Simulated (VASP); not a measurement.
Given:

```xyz
8
Lattice="10.5553 0.0000 0.0000 0.0000 4.3092 0.0000 0.0000 0.0000 24.9864" Properties=species:S:1:pos:R:3 pbc="T T T"
Sr     8.7941     1.0773     8.1422
Sr     1.7558     3.2319     9.3812
Sr     5.2805     1.0773    10.6276
Sr     8.7954     3.2319    11.8681
Sr     1.7598     1.0773    13.1183
Sr     5.2748     3.2319    14.3588
Sr     8.7995     1.0773    15.6052
Sr     1.7611     3.2319    16.8442
```

The numbers are results of r2SCAN meta-GGA, VASP's PBE PAW potentials (set 64) (plane waves; VASP), not measurements. Settings: PREC = Normal, EDIFF = 1E-5, 400 eV cut-off, 3×7×1 Γ-centred mesh, first-order Methfessel-Paxton smearing of 0.10 eV, potentials Sr_sv.

### Question
The ions are relaxed. Which structure does the run end with?

### Answer

```xyz
8
Lattice="10.5553 0.0000 0.0000 0.0000 4.3092 0.0000 0.0000 0.0000 24.9864" Properties=species:S:1:pos:R:3 pbc="T T T"
Sr     8.6950     1.0773     8.2426
Sr     1.6677     3.2319     9.4027
Sr     5.2552     1.0773    10.6465
Sr     8.7828     3.2319    11.8798
Sr     1.7725     1.0773    13.1066
Sr     5.3001     3.2319    14.3399
Sr     8.8876     1.0773    15.5837
Sr     1.8603     3.2319    16.7438
```

The cell is a thin slab with vacuum, built from Sr (fcc): (211) face.
